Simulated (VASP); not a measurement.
All values below come from vdW-DF2, VASP's PBE PAW potentials (set 64) (plane waves; VASP 6.6.1).

VASP ran on this input.

INCAR:
```
SYSTEM = HgTe
PREC = Accurate
ENCUT = 520
EDIFF = 1E-7
NELM = 100
ALGO = Normal
LREAL = .FALSE.
LASPH = .TRUE.
ISMEAR = 0
SIGMA = 0.05
GGA = ML
ZAB_VDW = -1.8867
LUSE_VDW = .TRUE.
AGGAC = 0.0
LMAXMIX = 6
LWAVE = .FALSE.
LCHARG = .FALSE.
LORBIT = 11
ICHARG = 11
```

File KPOINTS:
```
k-points along high-symmetry lines
15
Line-mode
Reciprocal
  0.000000   0.000000   0.000000 ! GAMMA
 -0.500000  -0.500000   0.000000 ! X

 -0.500000  -0.500000   0.000000 ! X
 -0.375000  -0.375000   0.250000 ! U

 -0.375000   0.000000   0.375000 ! K
  0.000000   0.000000   0.000000 ! GAMMA

  0.000000   0.000000   0.000000 ! GAMMA
 -0.000000  -0.000000   0.500000 ! L

 -0.000000  -0.000000   0.500000 ! L
 -0.500000  -0.250000   0.250000 ! W

 -0.500000  -0.250000   0.250000 ! W
 -0.500000  -0.500000   0.000000 ! X
```

### POSCAR
```
HgTe
1.0
  0.0000000000   3.4485979662   3.4485979662
  3.4485979662   0.0000000000   3.4485979662
  3.4485979662   3.4485979662   0.0000000000
Hg Te
1 1
direct
  0.0000000000   0.0000000000   0.0000000000
  0.2500000000   0.2500000000   0.2500000000
```

POTCAR, in this order: Hg Te (PBE.64 set). Program: vasp_std. Read from the step before: CHGCAR.

Output

OSZICAR:
```
       N       E                     dE             d eps       ncg     rms          rms(c)
DAV:   1     0.110193071285E+03    0.11019E+03   -0.78681E+03  2348   0.116E+03
DAV:   2     0.661449550310E+01   -0.10358E+03   -0.98391E+02  2650   0.259E+02
DAV:   3     0.209430334015E+01   -0.45202E+01   -0.44884E+01  2805   0.551E+01
DAV:   4     0.204986032032E+01   -0.44443E-01   -0.44189E-01  3329   0.514E+00
DAV:   5     0.204968722238E+01   -0.17310E-03   -0.17308E-03  2745   0.291E-01
DAV:   6     0.204968309126E+01   -0.41311E-05   -0.41311E-05  3377   0.335E-02
DAV:   7     0.204968304570E+01   -0.45569E-07   -0.45592E-07  2698   0.243E-03
   1 F= 0.20496830E+01 E0= 0.20516481E+01  d E =-.393010E-02
```

**OUTCAR**
```
 val. band max:        1.2841380815   @ k =   0.0000   0.0000   0.0000

 cond. band min:       1.3326498660   @ k =   0.0000   0.0000   0.0357



 k-point     1 :       0.0000    0.0000    0.0000
  band No.  band energies     occupation
      1      -9.6010      2.00000
      2      -5.1475      2.00000
      3      -5.1475      2.00000
      4      -5.1475      2.00000
      5      -4.8282      2.00000
      6      -4.8282      2.00000
      7      -0.0671      2.00000
      8       1.2841      1.47691
      9       1.2841      1.47691
     10       1.2841      1.47691
     11       5.7491      0.00000
     12       5.7491      0.00000
     13       5.7491      0.00000

 k-point     2 :      -0.0357   -0.0357    0.0000
  band No.  band energies     occupation
      1      -9.5955      2.00000
      2      -5.1460      2.00000
      3      -5.1453      2.00000
      4      -5.1453      2.00000
      5      -4.8290      2.00000
      6      -4.8277      2.00000
      7      -0.1566      2.00000
      8       1.2575      1.83650
      9       1.2575      1.83650
     10       1.3742      0.05621
     11       5.6597      0.00000
     12       5.7870      0.00000
     13       5.7870      0.00000

 k-point     3 :      -0.0714   -0.0714    0.0000
  band No.  band energies     occupation
      1      -9.5789      2.00000
      2      -5.1414      2.00000
      3      -5.1387      2.00000
      4      -5.1387      2.00000
      5      -4.8312      2.00000
      6      -4.8264      2.00000
      7      -0.3753      2.00000
      8       1.1807      1.99963
      9       1.1807      1.99963
     10       1.5928      0.00000
     11       5.4501      0.00000
     12       5.8974      0.00000
     13       5.8974      0.00000

 k-point     4 :      -0.1071   -0.1071    0.0000
  band No.  band energies     occupation
      1      -9.5521      2.00000
      2      -5.1333      2.00000
      3      -5.1281      2.00000
      4      -5.1281      2.00000
...
```

The density is held fixed in this step, so its total energy and stress have no physical meaning. Unless said otherwise, spin-orbit coupling is left out, though it shifts the bands of the heavy elements here. The printed band edges don't show a real gap: bands 8 to 10 meet at Γ and are partly filled there, so the gap is zero in this run. The conduction band minimum is listed at the next k-point only because the level at Γ is counted as valence band.

The compound is HgTe in the zinc blende structure. It was relaxed first, which changed the volume by +22 %.
